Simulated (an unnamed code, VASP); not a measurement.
# Cross-check of Ta (Ta wire along [111], 7 atoms a period) between VASP and the unnamed code

Aim: how closely do two programs agree when they are given the same cell, functional and k mesh? Of the first pair: The structure shown is the start of the unnamed-code relaxation below; VASP solves that cell, so the two are compared at the walk's first step.

Calculated with the unnamed code; plane waves, with VASP 6.6.1 beside it; PBE.

## Step 1: Set-up

The cell holds 7 atoms: 7 Ta. Its edges and angles: a = 11.495 Å, b = 12.222 Å, c = 2.875 Å, α = 90.0°, β = 90.0°, γ = 90.0°. Vacuum lies along a and b. The structure's axis is c.

## Step 2: unnamed code: relaxation, PBE

The unnamed code runs on its PAW soft_1 files.

The two programs are compared at the cell with which this relaxation starts, whose forces are those of its first step.

Input file input.yaml:

```yaml
crystal:
  lattice:
    - [11.495, 0.0, 0.0]
    - [0.0, 12.222, 0.0]
    - [0.0, 0.0, 2.8752043406]
  atoms:
    - { symbol: Ta, position: [0.500008222, 0.499981071, 0.0] }
    - { symbol: Ta, position: [0.295780774, 0.389083974, 0.333333333] }
    - { symbol: Ta, position: [0.500008222, 0.721775266, 0.333333333] }
    - { symbol: Ta, position: [0.70423567, 0.389083974, 0.333333333] }
    - { symbol: Ta, position: [0.295780774, 0.610878168, 0.666666667] }
    - { symbol: Ta, position: [0.500008222, 0.278186876, 0.666666667] }
    - { symbol: Ta, position: [0.70423567, 0.610878168, 0.666666667] }
kpoints:
  mp_grid: { grid: [1, 1, 28] }
scf:
  occupations: { method: fermi_dirac, width: 0.05 }
hamiltonian:
  xc: pbe
  pseudopotentials: { kind: paw, paw: { folder: soft_1 } }
relax:
  cell: { fix: [a, b, alpha, beta, gamma] }
  max_steps: 45
  f_tol: 0.03
```

Launch:

```bash
$ dft run input.yaml --threads 4 --pin off --max-ram 16384MiB --backend cpu --events-out ev --progress --plain --runs-dir out
```

Numbers of over 12 decimals in the logs are rounded to 6 here.

Log:

```text
Engine: dft, aarch64-unknown-linux-gnu
Pseudopotentials: kind: paw
Pseudopotential: Ta, paw, valence charge 13, recommended cutoff 420 eV (normal), soft_1/Ta.paw
Functional definition: PBE
  parameter kappa = 0.804
  parameter beta = 0.066725
  exchange = pbe_x(kappa = kappa, mu = beta*pi^2/3)
  correlation = pbe_c(beta = beta)
Crystal: 7 atoms, lattice volume = 403.943 Å³
Basis set: ecut = 420 eV, 7883 PW (Γ), exchange–correlation on 160×180×40 points (8 copies of the dense FFT grid, shifted against one another)
Bands: 55, of which v1, the nominal top of the filled ones, is band 46 counted from 1 (45 counted from 0)
Symmetry: 4 space group operations
Space group: P2/m (ITA 10), of the structure as read, at distance tolerance 7.4e-5 Å
k-points: 15 of 28
Non-local potential: Ta, projectors of the file, l = 0: 3, l = 1: 2, l = 2: 2, l = 3: 1
PAW form: soft (Blöchl's): semilocal exchange-correlation on the pseudo side does not see the compensation charge
PAW one-centre angular grid: Ta, 590 points (default); XC on 64 Gauss nodes
Initial density: superposition of atomic densities (neutral atoms: chi_scale 0, normalization atom)
Initial wavefunctions: pseudopotential atomic-orbital guess
Functional: x = pbe(κ = 0.804, μ = 0.219515), c = pbe(β = 0.066725)
SCF iter   1: F=—  HF=-69528.380972 eV  |F-HF|=—  |Δ(HF+E_count)|=         —  Δρ=4.35e-2  dr2=5.07e1  ethr=3.10e-3  ⟨swp⟩=10.9  Hψ=3805  notcnv=0
preconditioner: auto → LDOS  [metal: Δε(μ)=0.030 eV  Ē_g=3.718 eV  σ=0.050 eV  W_gap=0.15  n_scr=50 (ndim 8)  ℏωp=10.9 eV  f_vac=0.474  D(μ)=10.74/eV (n_scr^D=54)  β→1.0]
SCF iter   2: F=—  HF=-69522.397890 eV  |F-HF|=—  |Δ(HF+E_count)|=    5.98e0  Δρ=3.31e-2  dr2=1.50e1  ethr=3.10e-3  ⟨swp⟩=5.4  Hψ=2343  notcnv=0  defer=6
SCF iter   3: F=—  HF=-69521.054484 eV  |F-HF|=—  |Δ(HF+E_count)|=    1.34e0  Δρ=8.97e-3  dr2=2.01e0  ethr=3.10e-3  ⟨swp⟩=4.5  Hψ=1927  notcnv=0
SCF iter   4: F=—  HF=-69520.747796 eV  |F-HF|=—  |Δ(HF+E_count)|=   3.07e-1  Δρ=3.18e-3  dr2=3.78e-1  ethr=2.21e-3  ⟨swp⟩=2.3  Hψ=995  notcnv=0
SCF iter   5: F=—  HF=-69520.720657 eV  |F-HF|=—  |Δ(HF+E_count)|=   2.71e-2  Δρ=1.58e-3  dr2=6.91e-2  ethr=4.15e-4  ⟨swp⟩=3.3  Hψ=1340  notcnv=0
SCF iter   6: F=—  HF=-69520.716477 eV  |F-HF|=—  |Δ(HF+E_count)|=   4.18e-3  Δρ=3.58e-4  dr2=1.29e-3  ethr=7.59e-5  ⟨swp⟩=2.0  Hψ=1158  notcnv=0  defer=3
SCF iter   7: F=—  HF=-69520.716451 eV  |F-HF|=—  |Δ(HF+E_count)|=   2.55e-5  Δρ=9.58e-5  dr2=1.24e-4  ethr=1.41e-6  ⟨swp⟩=3.5  Hψ=1725  notcnv=0  defer=3
SCF iter   8: F=—  HF=-69520.716485 eV  |F-HF|=—  |Δ(HF+E_count)|=   3.40e-5  Δρ=3.75e-5  dr2=3.40e-5  ethr=1.36e-7  ⟨swp⟩=2.0  Hψ=1086  notcnv=0  defer=3
SCF iter   9: F=—  HF=-69520.716564 eV  |F-HF|=—  |Δ(HF+E_count)|=   7.84e-5  Δρ=1.03e-5  dr2=1.31e-6  ethr=3.73e-8  ⟨swp⟩=2.0  Hψ=981  notcnv=0  defer=3
SCF iter  10: F=—  HF=-69520.716564 eV  |F-HF|=—  |Δ(HF+E_count)|=   1.78e-7  Δρ=3.34e-6  dr2=1.05e-7  ethr=1.44e-9  ⟨swp⟩=3.5  Hψ=1718  notcnv=0  defer=3
SCF iter  11: F=-69520.716564 eV  HF=-69520.716564 eV  |F-HF|=4.66e-9  |Δ(HF+E_count)|=   1.55e-8  Δρ=1.33e-6  dr2=1.87e-8  ethr=1.10e-10  ⟨swp⟩=5.3  Hψ=2754  notcnv=0
SCF 1 converged in 11 iterations: F = -69520.716564 eV  dr2 = 1.87e-8
  greatest PAW one-centre occupation: 0.999 electrons in one spin orbital (limit 2), on the Ta atom at site 0 (counted from 0), in its partial waves of l = 0
relax step   1: F+E_penalty+E_count = -69520.71656374 eV  Δ(F+E_penalty+E_count) = +0.000e0 eV  max|allowed force component| = 1.739e0 eV/Å  Δτ_max = 0.0000 Å  P = -6.196 GPa  Ω = 403.943 Å³  fix = [a, b, alpha, beta, gamma]  reactions: a -5.651, b -5.670 GPa; alpha -0.003 GPa/rad  (11 SCF iters, dr2 threshold 1.00e-7 eV, accepted)
[...]
relax step   3: F+E_penalty+E_count = -69521.91159449 eV  Δ(F+E_penalty+E_count) = -1.300e-1 eV  max|allowed force component| = 9.218e-2 eV/Å  Δτ_max = 0.0637 Å  P = -0.555 GPa  Ω = 390.026 Å³  energy of the carried Pulay correction = +8.800e-4 eV  fix = [a, b, alpha, beta, gamma]  reactions: a -0.377, b -0.357 GPa; alpha +0.020 GPa/rad  (8 SCF iters, dr2 threshold 7.00e-7 eV, accepted)
[...]
relax step   4: F+E_penalty+E_count = -69521.92310381 eV  Δ(F+E_penalty+E_count) = -1.151e-2 eV  max|allowed force component| = 8.230e-3 eV/Å  Δτ_max = 0.0177 Å  P = -0.183 GPa  Ω = 388.249 Å³  energy of the carried Pulay correction = +9.946e-4 eV  fix = [a, b, alpha, beta, gamma]  reactions: a -0.091, b -0.076 GPa; alpha +0.015 GPa/rad  (6 SCF iters, dr2 threshold 7.00e-7 eV, accepted)
[...]
relax step   5: F+E_penalty+E_count = -69521.92511914 eV  Δ(F+E_penalty+E_count) = -2.015e-3 eV  max|allowed force component| = 1.668e-2 eV/Å  Δτ_max = 0.0046 Å  P = -0.052 GPa  Ω = 386.883 Å³  energy of the carried Pulay correction = +1.083e-3 eV  fix = [a, b, alpha, beta, gamma]  reactions: a -0.090, b -0.023 GPa; alpha +0.021 GPa/rad  (6 SCF iters, dr2 threshold 3.61e-7 eV, accepted)
[...]
relax step   6: F+E_penalty+E_count = -69521.92411131 eV  Δ(F+E_penalty+E_count) = +1.008e-3 eV  max|allowed force component| = 1.685e-2 eV/Å  Δτ_max = 0.0000 Å  P = -0.051 GPa  Ω = 386.883 Å³  fix = [a, b, alpha, beta, gamma]  reactions: a -0.089, b -0.021 GPa; alpha +0.021 GPa/rad  stress off target by 4.46e-2 GPa on what of the cell is left free  SCF on the basis re-selected at this cell (its energy is not comparable with the rows above)  (6 SCF iters)
basis re-selected at this cell: Δ(F+E_penalty+E_count) = +1.008e-3 eV, ΔP = +0.000 GPa vs the last step (what re-selecting the basis moved, of the pressure what is left beyond the Pulay correction that the steps carried, after the strain that the cell walked since its last selection, with what the two solves' SCF thresholds leave and, on support functions, any second-order correction that the steps lacked; it is no m [...]
SCF converged after 6 iterations
Free energy (F): -69521.924111 eV
Harris-Foulkes:  -69521.924111 eV  (|F-HF|=1.46e-11)
Internal energy: -69521.826257 eV  (E = F + TS)
E sigma→0 (E₀):  -69521.875184 eV
Entropy (-TS):   -0.097854 eV (-13.979 meV/atom)
Fermi energy:    3.844508 eV
--- Per-component energies (eV) ---
  E_band       = -2114.003264
  E_kinetic    = 2754.763025
  E_local      = -29601.180787  (includes V_loc(G=0)·N_el)
  E_nonlocal   = -75.779254
  E_hartree    = 13576.274573
  E_xc         = -2240.837868
  E_vxc        = -1624.648059  (∫ρ·V_xc dr)
  E_paw        = -58131.531857  (= ΣΔE_a)
  E_vpaw       = -719.706877  (= ΣTr[D̂ρ^β])
  E_aug_tail   = 0.000651  (compensation charges beyond the density's cutoff)
  E_ewald      = 4196.465259
  E_smearing   = -0.097854  (= −TS)
  E_closure    = 0.000000  (closes the sum)
  Σ components = -69521.924111   (vs F -69521.924111, Δ=0.00e0)
--- Forces (eV/Å), atoms counted from 1 ---
  atom   1  Ta     0.00000000     0.00000000     0.00000000
  atom   2  Ta    -0.00997036    -0.00484027     0.00852283
  atom   3  Ta     0.00000000     0.01685415     0.00121076
  atom   4  Ta     0.00997036    -0.00484027     0.00852283
  atom   5  Ta    -0.00997036     0.00484027    -0.00852283
  atom   6  Ta     0.00000000    -0.01685415    -0.00121076
  atom   7  Ta     0.00997036     0.00484027    -0.00852283
  max |Σ_I F_I| component: 3.47e-18 eV/Å
--- Stress (GPa, compression-positive) ---
       -0.088673       0.000000       0.000000
        0.000000      -0.020950      -0.021400
        0.000000      -0.021400      -0.044550
  P = ⅓ Tr σ = -0.0514 GPa (-0.514 kbar)
--- Relaxed structure (5 steps of the walk, 5 accepted, 1 SCFs on fresh bases) ---
  F+E_penalty+E_count = -69521.92411131 eV   max|allowed force component| = 1.685e-2 eV/Å   (the final SCF, on the basis selected at the relaxed cell)
  cell:  # Å, volume = 386.8828 Å³
    - [11.495, 0, 0]
    - [0, 12.222, 0]
    - [0, 0, 2.753773]
  atoms:
    - { symbol: Ta, position: [0.500008222, 0.499981071, 0] }
    - { symbol: Ta, position: [0.305331, 0.394469, 0.306050] }
    - { symbol: Ta, position: [0.500008222, 0.710741, 0.305770] }
    - { symbol: Ta, position: [0.694686, 0.394469, 0.306050] }
    - { symbol: Ta, position: [0.305331, 0.605493, 0.693950] }
    - { symbol: Ta, position: [0.500008222, 0.289221, 0.694230] }
    - { symbol: Ta, position: [0.694686, 0.605493, 0.693950] }
```

The job ended after 26 s (4 threads of Arm Neoverse V2, shared host; peak memory 0.94 GiB).

Reading the cycles: dr2 is the Hartree energy of the density residual (eV), the measure of convergence; HF is the Harris–Foulkes estimate of the energy, which meets the free energy F at convergence.

## Step 3: VASP: single point, PBE, start cell, pair 1

The same cell, functional, mesh and smearing now go to VASP, with its own data sets.

Lines of VASP's logs that name or quote its potential files are left out.

Input file INCAR:

```
SYSTEM = Ta
PREC = Accurate
ENCUT = 400
EDIFF = 1E-06
NELM = 120
ISMEAR = -1
SIGMA = 0.05
LREAL = .FALSE.
ALGO = Normal
GGA = PE
NBANDS = 47
LASPH = .TRUE.
LORBIT = 11
LWAVE = .FALSE.
LCHARG = .FALSE.
ISIF = 2
GGA_COMPAT = .FALSE.
KPAR = 2
```

Input file POSCAR:

```
Ta
1.0
   11.4950000000      0.0000000000      0.0000000000
    0.0000000000     12.2220000000      0.0000000000
    0.0000000000      0.0000000000      2.8752040000
Ta
7
Direct
    0.5000082645      0.4999810997      0.0000000000
    0.2957807742      0.3890839470      0.3333332174
    0.5000082645      0.7217752414      0.3333332174
    0.7042356677      0.3890839470      0.3333332174
    0.2957807742      0.6108781705      0.6666667826
    0.5000082645      0.2781868761      0.6666667826
    0.7042356677      0.6108781705      0.6666667826
```

Input file KPOINTS:

```
Automatic mesh
0
Gamma
1 1 28
0 0 0
```

PAW data sets: Ta_pv (PBE family, release 64).

Launch:

```bash
$ mpirun -np 2 vasp_std
```

Log:

```text
[banner, memory and clock lines left out]
running    2 mpi-ranks, on    1 nodes
 distrk:  each k-point on    1 cores,    2 groups
 distr:  one band on    1 cores,    1 groups

 POSCAR found type information on POSCAR Ta
 POSCAR found :  1 types and       7 ions
 LDA part: xc-table for (Slater+PW92), standard interpolation
 POSCAR, INCAR and KPOINTS ok, starting setup
 FFT: planning ... GRIDC
 FFT: planning ... GRID_SOFT
 FFT: planning ... GRID
 WAVECAR not read
 entering main loop
       N       E                     dE             d eps       ncg     rms          rms(c)
DAV:   1     0.504277508029E+03    0.50428E+03   -0.38081E+04  1826   0.114E+03
DAV:   2    -0.474272380359E+02   -0.55170E+03   -0.53853E+03  1678   0.322E+02
DAV:   3    -0.773439576606E+02   -0.29917E+02   -0.28134E+02  1804   0.603E+01
DAV:   4    -0.791792903803E+02   -0.18353E+01   -0.17674E+01  1980   0.115E+01
DAV:   5    -0.792598151518E+02   -0.80525E-01   -0.78897E-01  2005   0.206E+00    0.277E+01
DAV:   6    -0.724812022771E+02    0.67786E+01   -0.41927E+01  1849   0.257E+01    0.126E+01
DAV:   7    -0.715269623503E+02    0.95424E+00   -0.15103E+01  1873   0.127E+01    0.633E+00
DAV:   8    -0.707966618475E+02    0.73030E+00   -0.65181E+00  1878   0.898E+00    0.132E+00
DAV:   9    -0.708343714958E+02   -0.37710E-01   -0.68330E-01  1948   0.375E+00    0.100E+00
DAV:  10    -0.708130272628E+02    0.21344E-01   -0.16808E-01  1956   0.233E+00    0.516E-01
DAV:  11    -0.708082791640E+02    0.47481E-02   -0.32227E-02  1941   0.930E-01    0.311E-01
DAV:  12    -0.708087482213E+02   -0.46906E-03   -0.72325E-03  1812   0.332E-01    0.126E-01
DAV:  13    -0.708102070403E+02   -0.14588E-02   -0.28251E-03  1997   0.250E-01    0.783E-02
DAV:  14    -0.708117330967E+02   -0.15261E-02   -0.13042E-03  1669   0.163E-01    0.432E-02
DAV:  15    -0.708130034471E+02   -0.12704E-02   -0.90130E-04  1878   0.941E-02    0.364E-02
DAV:  16    -0.708136362431E+02   -0.63280E-03   -0.24806E-04  1861   0.804E-02    0.163E-02
DAV:  17    -0.708138682460E+02   -0.23200E-03   -0.82522E-05  1997   0.346E-02    0.130E-02
DAV:  18    -0.708139014098E+02   -0.33164E-04   -0.48216E-05  1788   0.307E-02    0.513E-03
DAV:  19    -0.708139150245E+02   -0.13615E-04   -0.69298E-06  1420   0.935E-03    0.232E-03
DAV:  20    -0.708139164912E+02   -0.14667E-05   -0.19694E-06  1268   0.451E-03    0.108E-03
DAV:  21    -0.708139165880E+02   -0.96773E-07   -0.25335E-07  1052   0.196E-03
   1 F= -.70813917E+02 E0= -.70755139E+02  d E =-.117556E+00
```

Hardware: 2 MPI ranks of AMD EPYC 7R43 (Zen 3), shared host.

(Part 1 of 2 ends here.)

[Lines on the potential files, build, host, timing and source positions are cut from VASP's logs without a mark.]

[Logs are printed without paths, hosts, clocks, repeated set-up lines and the standing remarks that a program may print on its own settings, such as how far it seeks lower states.]

[Hosts, paths, dates, database ids (printed as entryN), source tags and the programs' standing remarks are cut or masked in the printed files.]

[VASP runs that did not converge can be left out without a line of their own.]
